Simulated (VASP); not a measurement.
Computed with PBE GGA with D3 dispersion (zero damping), VASP's PBE PAW potentials (set 64) (plane waves; VASP).

VASP ran on this input.

INCAR:
```
ALGO = Normal
EDIFF = 1E-7
ENCUT = 520
GGA = PE
ICHARG = 11
ISMEAR = 0
IVDW = 11
LASPH = .TRUE.
LCHARG = .FALSE.
LMAXMIX = 4
LORBIT = 11
LREAL = .FALSE.
LWAVE = .FALSE.
NELM = 100
PREC = Accurate
SIGMA = 0.05
SYSTEM = Mg2Ge
```

### KPOINTS
```
k-points along high-symmetry lines
15
Line-mode
Reciprocal
  0.000000   0.000000   0.000000 ! GAMMA
  0.500000   0.000000   0.500000 ! X

  0.500000   0.000000   0.500000 ! X
  0.625000   0.250000   0.625000 ! U

  0.375000   0.375000   0.750000 ! K
  0.000000   0.000000   0.000000 ! GAMMA

  0.000000   0.000000   0.000000 ! GAMMA
  0.500000   0.500000   0.500000 ! L

  0.500000   0.500000   0.500000 ! L
  0.500000   0.250000   0.750000 ! W

  0.500000   0.250000   0.750000 ! W
  0.500000   0.000000   0.500000 ! X
```

### POSCAR
```
Mg2Ge
1.0
  0.0000000000   3.1621710495   3.1621710495
  3.1621710495   0.0000000000   3.1621710495
  3.1621710495   3.1621710495   0.0000000000
Mg Ge
2 1
direct
  0.2500000000   0.2500000000   0.2500000000
  0.7500000000   0.7500000000   0.7500000000
  0.0000000000   0.0000000000   0.0000000000
```

POTCAR, in this order: Mg Ge_d (PBE.64 set). Program: vasp_std. Read from the step before: CHGCAR.

Output

File OUTCAR:
```
 ion  position               nearest neighbor table
   1  0.250  0.250  0.250-   3 2.74   3 2.74   3 2.74   3 2.74   2 3.16   2 3.16   2 3.16   2 3.16
                             2 3.16   2 3.16
   2  0.750  0.750  0.750-   3 2.74   3 2.74   3 2.74   3 2.74   1 3.16   1 3.16   1 3.16   1 3.16
                             1 3.16   1 3.16
   3  0.000  0.000  0.000-   1 2.74   2 2.74   2 2.74   2 2.74   2 2.74   1 2.74   1 2.74   1 2.74
  LATTYP: Found a face centered cubic cell.
 ALAT       =     6.3243420990
 Subroutine PRICEL returns:
 Original cell was already a primitive cell.
 Subroutine GETGRP returns: Found 48 space group operations
The static configuration has the point symmetry O_h .
The dynamic configuration has the point symmetry O_h .
 Subroutine INISYM returns: Found 48 space group operations
   k-points           NKPTS =     90   k-points in BZ     NKDIM =     90   number of bands    NBANDS=     13
   number of dos      NEDOS =    301   number of ions     NIONS =      3
   total plane-waves  NPLWV =  46656
   dimension x,y,z NGX =    36 NGY =   36 NGZ =   36
   dimension x,y,z NGXF=    72 NGYF=   72 NGZF=   72
   ions per type =               2   1
   PREC   = accura    normal or accurate (medium, high low for compatibility)
   ISTART =      0    job   : 0-new  1-cont  2-samecut
   ICHARG =     11    charge: 1-file 2-atom 10-const
   ISPIN  =      1    spin polarized calculation?
   LNONCOLLINEAR =      F non collinear calculations
...
```

### OSZICAR
```
       N       E                     dE             d eps       ncg     rms          rms(c)
DAV:   1     0.768400041341E+02    0.76840E+02   -0.90934E+03  2405   0.231E+03
DAV:   2     0.202851131112E+01   -0.74811E+02   -0.72332E+02  2425   0.406E+02
DAV:   3    -0.683583001425E+01   -0.88643E+01   -0.85621E+01  2955   0.940E+01
DAV:   4    -0.707597582953E+01   -0.24015E+00   -0.23939E+00  2705   0.163E+01
DAV:   5    -0.708150048130E+01   -0.55247E-02   -0.55243E-02  3136   0.261E+00
DAV:   6    -0.708168721730E+01   -0.18674E-03   -0.18673E-03  2709   0.397E-01
DAV:   7    -0.708169773475E+01   -0.10517E-04   -0.10517E-04  3360   0.883E-02
DAV:   8    -0.708169804437E+01   -0.30962E-06   -0.30993E-06  2609   0.121E-02
DAV:   9    -0.708169806018E+01   -0.15811E-07   -0.16072E-07  2242   0.272E-03
   1 F= -.77818737E+01 E0= -.77813572E+01  d E =-.103295E-02
```

OUTCAR:
```
 val. band max:        3.7010047250   @ k =   0.0000   0.0000   0.0000

 cond. band min:       3.8186874735   @ k =   0.5000   0.0000   0.5000



 k-point     1 :       0.0000    0.0000    0.0000
  band No.  band energies     occupation
      1     -19.9762      2.00000
      2     -19.9762      2.00000
      3     -19.9762      2.00000
      4     -19.9568      2.00000
      5     -19.9568      2.00000
      6      -6.1672      2.00000
      7       3.7010      1.94507
      8       3.7010      1.94505
      9       3.7010      1.94505
     10       4.9014      0.00000
     11       6.5800      0.00000
     12       6.5800      0.00000
     13       6.5800      0.00000

 k-point     2 :       0.0357    0.0000    0.0357
  band No.  band energies     occupation
      1     -19.9762      2.00000
      2     -19.9762      2.00000
      3     -19.9762      2.00000
      4     -19.9568      2.00000
      5     -19.9568      2.00000
      6      -6.1525      2.00000
      7       3.5093      2.00000
      8       3.6462      1.99948
      9       3.6462      1.99948
     10       5.1048      0.00000
     11       6.5222      0.00000
     12       6.6583      0.00000
     13       6.6583      0.00000

 k-point     3 :       0.0714    0.0000    0.0714
  band No.  band energies     occupation
      1     -19.9763      2.00000
      2     -19.9761      2.00000
      3     -19.9761      2.00000
      4     -19.9569      2.00000
      5     -19.9568      2.00000
      6      -6.1085      2.00000
      7       3.1177      2.00000
      8       3.4984      2.00000
      9       3.4985      2.00000
     10       5.5245      0.00000
     11       6.3650      0.00000
     12       6.8755      0.00000
     13       6.8755      0.00000

 k-point     4 :       0.1071    0.0000    0.1071
  band No.  band energies     occupation
      1     -19.9763      2.00000
      2     -19.9759      2.00000
      3     -19.9759      2.00000
      4     -19.9569      2.00000
...
```

The density is held fixed in this step, so its total energy and stress have no physical meaning.

The compound is Mg2Ge in the antifluorite structure. It was relaxed first.
